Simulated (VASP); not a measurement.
Energy against volume of Be₂C (antifluorite). Calculation: PBEsol GGA, VASP's PBE PAW potentials (set 64) (plane waves; VASP). Settings: 520 eV cut-off, 9×9×9 Γ-centred mesh, Gaussian smearing of 0.050 eV, potentials Be C.

```
V (Å³/atom)  E (eV/atom)
-----------  -----------
6.302           -6.12081
6.504           -6.13346
6.705           -6.13727
6.906           -6.13337
```

### Question
Fit these four points and predict the energy of the run at 7.107 Å³/atom.

### Answer
A cubic in V^(−2/3), the third-order Birch-Murnaghan form, passes through the four points with V0 = 6.70 Å³/atom and B0 = 205 GPa, and gives -6.1227 eV/atom there. The run gave -6.1227 eV/atom, -0.1 meV/atom from the fit; all five points give B0 = 205 GPa.

The compound is Be2C in the antifluorite structure. It was relaxed first.
